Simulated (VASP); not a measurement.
Input for VASP

File POSCAR:
```
Sn
1
    0.0000000000     3.2689568385     3.2689568385
    3.2689568385     0.0000000000     3.2689568385
    3.2689568385     3.2689568385     0.0000000000
Sn
2
Direct
  0.0000000000   0.0000000000   0.0000000000
  0.2500000000   0.2500000000   0.2500000000
```

**INCAR**
```
# general
SYSTEM  = Sn
PREC    = Accurate
ENCUT   = 500   # plane-wave cut-off (eV)
LREAL   = F   # projection in real space or not
LASPH   = T

# electronic loop
EDIFF   = 1E-6   # SCF stop (eV)
NELM    = 100   # most electronic steps
ALGO    = Normal
LMAXMIX = 4

# smearing
ISMEAR  = 1   # Methfessel-Paxton
SIGMA   = 0.1

# functional
GGA     = PS

# ions
IBRION  = 2   # conjugate gradients
NSW     = 40   # most ionic steps
ISIF    = 3
EDIFFG  = -0.02   # ionic stop

# output
LWAVE   = F
LCHARG  = F
```

KPOINTS:
```
Automatic mesh
0
Gamma
10 10 10
0 0 0
```

POTCAR, in this order: Sn_d (PBE.64 set). Program: vasp_std.

Q: Write an equivalent input for Quantum ESPRESSO's pw.x.

A: One equivalent input (not run):
```
&CONTROL
  calculation = 'vc-relax'
  pseudo_dir = './pseudo'
  outdir = './out'
  tprnfor = .true.
  tstress = .true.
  nstep = 40
  forc_conv_thr = 0.00078
/
&SYSTEM
  ibrav = 0
  nat = 2
  ntyp = 1
  ecutwfc = 72
  occupations = 'smearing'
  smearing = 'methfessel-paxton'
  degauss = 0.00735
  input_dft = 'pbesol'
/
&ELECTRONS
  conv_thr = 7.3e-08
  electron_maxstep = 100
/
&IONS
/
&CELL
/
ATOMIC_SPECIES
  Sn 118.710 Sn.upf
CELL_PARAMETERS angstrom
     0.0000000    3.2689568    3.2689568
     3.2689568    0.0000000    3.2689568
     3.2689568    3.2689568    0.0000000
ATOMIC_POSITIONS crystal
  Sn   0.0000000  0.0000000  0.0000000
  Sn   0.2500000  0.2500000  0.2500000
K_POINTS automatic
  10 10 10 0 0 0
```
Limits of the translation: the potentials are each code's own (VASP's PAW set, PseudoDojo norm-conserving files in pw.x), so ENCUT and ecutwfc are chosen apart and not converted; conv_thr bounds pw.x's estimated SCF error, while EDIFF bounds the energy change between steps; forc_conv_thr acts on force components and is met together with etot_conv_thr.

The compound is Sn in the diamond structure, grey tin, stable below 13 °C. It was relaxed first.
